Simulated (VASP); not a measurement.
Calculation: PBE GGA, VASP's PBE PAW potentials (set 64) (plane waves; VASP).

VASP ran on this input.

File POSCAR:
```
CsSnBr3
1
    5.9096784505     0.0000000000     0.0000000000
    0.0000000000     5.9096784505     0.0000000000
    0.0000000000     0.0000000000     5.9096784505
Cs Sn Br
1 1 3
Direct
  0.0000000000   0.0000000000   0.0000000000
  0.5000000000   0.5000000000   0.5000000000
  0.0000000000   0.5000000000   0.5000000000
  0.5000000000   0.5000000000   0.0000000000
  0.5000000000   0.0000000000   0.5000000000
```

### INCAR
```
SYSTEM=CsSnBr3
PREC=Accurate; ENCUT=400; LREAL=F
LASPH=T; ICHARG=11
EDIFF=1E-6; NELM=100; ALGO=Normal
LMAXMIX=4
ISMEAR=0; SIGMA=0.05
GGA=PE
LWAVE=F; LCHARG=F
```

KPOINTS:
```
k-points along high-symmetry lines
15
Line-mode
Reciprocal
  0.000000   0.000000   0.000000 ! GAMMA
  0.000000   0.500000   0.000000 ! X

  0.000000   0.500000   0.000000 ! X
  0.500000   0.500000   0.000000 ! M

  0.500000   0.500000   0.000000 ! M
  0.000000   0.000000   0.000000 ! GAMMA

  0.000000   0.000000   0.000000 ! GAMMA
  0.500000   0.500000   0.500000 ! R

  0.500000   0.500000   0.500000 ! R
  0.000000   0.500000   0.000000 ! X

  0.500000   0.500000   0.500000 ! R
  0.500000   0.500000   0.000000 ! M
```

POTCAR, in this order: Cs_sv Sn_d Br (PBE.64 set). Program: vasp_std. Read from the step before: CHGCAR.

What VASP printed:

File OSZICAR:
```
       N       E                     dE             d eps       ncg     rms          rms(c)
DAV:   1     0.351987417964E+03    0.35199E+03   -0.16898E+04  4680   0.133E+03
DAV:   2     0.304215887504E+02   -0.32157E+03   -0.31455E+03  5664   0.303E+02
DAV:   3    -0.135714861480E+02   -0.43993E+02   -0.43273E+02  5558   0.126E+02
DAV:   4    -0.152061665293E+02   -0.16347E+01   -0.16120E+01  5582   0.283E+01
DAV:   5    -0.152481599820E+02   -0.41993E-01   -0.41881E-01  5978   0.433E+00
DAV:   6    -0.152495263155E+02   -0.13663E-02   -0.13661E-02  6044   0.784E-01
DAV:   7    -0.152495962505E+02   -0.69935E-04   -0.69932E-04  6848   0.145E-01
DAV:   8    -0.152495975302E+02   -0.12797E-05   -0.12797E-05  5804   0.162E-02
DAV:   9    -0.152495975969E+02   -0.66710E-07   -0.66616E-07  4184   0.311E-03
   1 F= -.15249598E+02 E0= -.15249598E+02  d E =-.951296E-11
```

### OUTCAR
```
 val. band max:        1.7111601967   @ k =   0.5000   0.5000   0.5000

 cond. band min:       2.3881045070   @ k =   0.5000   0.5000   0.5000



 k-point     1 :       0.0000    0.0000    0.0000
  band No.  band energies     occupation
      1     -20.3590      2.00000
      2     -20.3590      2.00000
      3     -20.3514      2.00000
      4     -20.3389      2.00000
      5     -20.3389      2.00000
      6     -20.3389      2.00000
      7     -13.5591      2.00000
      8     -13.0912      2.00000
      9     -13.0912      2.00000
     10      -7.1424      2.00000
     11      -7.1424      2.00000
     12      -7.1424      2.00000
     13      -4.4248      2.00000
     14      -3.1448      2.00000
     15      -3.1448      2.00000
     16      -3.1448      2.00000
     17      -0.9944      2.00000
     18      -0.9944      2.00000
     19      -0.9944      2.00000
     20      -0.8827      2.00000
     21      -0.8827      2.00000
     22      -0.8827      2.00000
     23       4.1664      0.00000
     24       5.2730      0.00000
     25       5.2730      0.00000
     26       5.9167      0.00000

 k-point     2 :       0.0000    0.0357    0.0000
  band No.  band energies     occupation
      1     -20.3590      2.00000
      2     -20.3590      2.00000
      3     -20.3514      2.00000
      4     -20.3389      2.00000
      5     -20.3389      2.00000
      6     -20.3389      2.00000
      7     -13.5579      2.00000
      8     -13.0926      2.00000
      9     -13.0912      2.00000
     10      -7.1423      2.00000
     11      -7.1423      2.00000
     12      -7.1423      2.00000
     13      -4.4519      2.00000
     14      -3.1437      2.00000
     15      -3.1437      2.00000
     16      -3.1074      2.00000
     17      -0.9961      2.00000
     18      -0.9961      2.00000
     19      -0.9961      2.00000
     20      -0.8845      2.00000
     21      -0.8845      2.00000
     22      -0.8834      2.00000
     23       4.1790      0.00000
...
```

The density is held fixed in this step, so its total energy and stress have no physical meaning. Unless said otherwise, spin-orbit coupling is left out, though it shifts the bands of the heavy elements here.

The structure was generated: CsSnBr3 was put into the cubic-perovskite type (Pm-3m), which need not be its known phase. It was relaxed first, which changed the volume by +20 %.
